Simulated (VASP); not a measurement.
These are PBE GGA with D3 dispersion (Becke-Johnson damping), VASP's PBE PAW potentials (set 64) (plane waves; VASP) values and carry that method's errors.

The input files of a VASP run:

**INCAR**
```
IVDW = 12   ! D3, Becke-Johnson
ENCUT = 450   ! plane-wave cut-off (eV)
ALGO = Normal
LVHAR = T
LCHARG = F
EDIFF = 1E-6   ! SCF stop (eV)
NELMIN = 4
SIGMA = 0.05
GGA = PE   ! PBE
NELM = 100
LWAVE = F
LMAXMIX = 4   ! l cut-off of mixed one-centre charges
LASPH = T   ! aspherical one-centre terms
SYSTEM = Br2
ISMEAR = 0   ! Gaussian
LORBIT = 11   ! lm-projected
PREC = Normal
SYMPREC = 1E-4
LREAL = Auto   ! projection in real space or not
```

### KPOINTS
```
K-points
0
G
1 1 1
```

**POSCAR**
```
Br2
12.0
  1.0000000000   0.0000000000   0.0000000000
  0.0000000000   1.0416666667   0.0000000000
  0.0000000000   0.0000000000   1.0833333333
Br
2
Cartesian
  0.5000000000   0.5208333333   0.4455803444
  0.5000000000   0.5208333333   0.6377529889
```

POTCAR, in this order: Br (PBE.64 set). Program: vasp_gam. Read from the step before: WAVECAR.

The run wrote:

OUTCAR:
```
 ion  position               nearest neighbor table
   1  0.500  0.500  0.411-   2 2.31
   2  0.500  0.500  0.589-   1 2.31
  LATTYP: Found a simple orthorhombic cell.
 ALAT       =    12.0000000000
 B/A-ratio  =     1.0416666667
 C/A-ratio  =     1.0833333333
 Subroutine PRICEL returns:
 Original cell was already a primitive cell.
 Subroutine GETGRP returns: Found  8 space group operations
The static configuration has the point symmetry D_2h.
The dynamic configuration has the point symmetry D_2h.
 Subroutine INISYM returns: Found  8 space group operations
 Subroutine IBZKPT returns following result:
 Found      1 irreducible k-points:

 Following reciprocal coordinates:
            Coordinates               Weight
  0.000000  0.000000  0.000000      1.000000
   k-points           NKPTS =      1   k-points in BZ     NKDIM =      1   number of bands    NBANDS=     11
   number of dos      NEDOS =    301   number of ions     NIONS =      2
   total plane-waves  NPLWV = 313600
   dimension x,y,z NGX =    64 NGY =   70 NGZ =   70
   dimension x,y,z NGXF=   128 NGYF=  140 NGZF=  140
   ions per type =               2
   PREC   = normal    normal or accurate (medium, high low for compatibility)
   ISTART =      1    job   : 0-new  1-cont  2-samecut
   ICHARG =      0    charge: 1-file 2-atom 10-const
   ISPIN  =      1    spin polarized calculation?
   LNONCOLLINEAR =      F non collinear calculations
   LSORBIT =      F    spin-orbit coupling
   INIWAV =      1    electr: 0-lowe 1-rand  2-diag
   ENCUT  =  450.0 eV  33.07 Ry    5.75 a.u.  20.76 21.62 22.49*2*pi/ulx,y,z
   NELM   =    100;   NELMIN=  4; NELMDL=  0     # of ELM steps
   EDIFF  = 0.1E-05   stopping-criterion for ELM
   LREAL  =      T    real-space projection
   NLSPLINE    = F    spline interpolate recip. space projectors
   LMAXMIX     =    4 max onsite mixed and CHGCAR
   VOSKOWN=      0    Vosko Wilk Nusair interpolation
   EDIFFG = 0.1E-04   stopping-criterion for IOM
...
```

**OSZICAR**
```
       N       E                     dE             d eps       ncg     rms          rms(c)
DAV:   1    -0.302236167036E+01   -0.30224E+01   -0.14332E-06    33   0.708E-03    0.247E-03
DAV:   2    -0.302236162964E+01    0.40722E-07   -0.14632E-07    14   0.243E-03    0.654E-04
DAV:   3    -0.302236162589E+01    0.37477E-08   -0.63471E-08    17   0.161E-03    0.856E-05
DAV:   4    -0.302236162323E+01    0.26592E-08   -0.30064E-09    14   0.685E-04
   1 F= -.30577118E+01 E0= -.30577118E+01  d E =-.754219E-11
```

### OUTCAR
```
------------------------ aborting loop because EDIFF is reached ----------------------------------------
 Edisp (eV)   -0.03535
  FORCE on cell =-STRESS in cart. coord.  units (eV):
  Direction    XX          YY          ZZ          XY          YZ          ZX
  --------------------------------------------------------------------------------------
  Total      -0.00815    -0.01749    -0.01569     0.00000     0.00000     0.00000
  in kB      -0.00670    -0.01437    -0.01289     0.00000     0.00000     0.00000
  external pressure =       -0.01 kB  Pullay stress =        0.00 kB
  volume of cell :     1950.00
      direct lattice vectors                 reciprocal lattice vectors
    12.000000000  0.000000000  0.000000000     0.083333333  0.000000000  0.000000000
     0.000000000 12.500000000  0.000000000     0.000000000  0.080000000  0.000000000
     0.000000000  0.000000000 13.000000000     0.000000000  0.000000000  0.076923077
 POSITION                                       TOTAL-FORCE (eV/Angst)
 -----------------------------------------------------------------------------------
      6.00000      6.25000      5.34696         0.000000      0.000000      0.000765
      6.00000      6.25000      7.65304         0.000000      0.000000     -0.000765
 -----------------------------------------------------------------------------------
    total drift:                                0.000000     -0.000000     -0.000000
  FREE ENERGIE OF THE ION-ELECTRON SYSTEM (eV)
  ---------------------------------------------------
  free  energy   TOTEN  =        -3.0577118211 eV

  energy  without entropy=       -3.0577118211  energy(sigma->0) =       -3.05771182

 total charge

# of ion       s       p       d       tot
------------------------------------------
    1        1.626   3.112   0.032   4.769
    2        1.626   3.112   0.032   4.769
--------------------------------------------------
tot          3.251   6.223   0.063   9.538
```
(Selected blocks of OUTCAR.)

The cell is a molecule in a box.
